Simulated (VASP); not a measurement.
A 63-atom supercell of BN (zinc blende) holds O on the N site with a neighbouring B vacancy in charge state -1. It is relaxed twice with PBE, with the total moment held at 1 and at 3 μB. The energies compared are single points at these fixed PBE geometries, computed with HSE06 screened hybrid, VASP's PBE PAW potentials (set 64) (plane waves; VASP). Run with PREC = Normal, LREAL = Auto, ISYM = 0, NELECT = 255.0, EDIFF = 1E-5, 400 eV cut-off, 1×1×1 Γ-centred mesh, Gaussian smearing of 0.050 eV, potentials B N O.

The cell is charged, with a uniform compensating background. The supercell is sampled at Γ alone, which is coarse: total energies, pressure and levels can be off, energies of defects by several tenths of an eV.

Task: Which spin state lies lower, and by how much?

Result: The state with 1 μB lies lower, by 3.21 eV.

The cell is a supercell with a defect, built from BN (zinc blende). The cell's shape comes from a PBE relaxation.
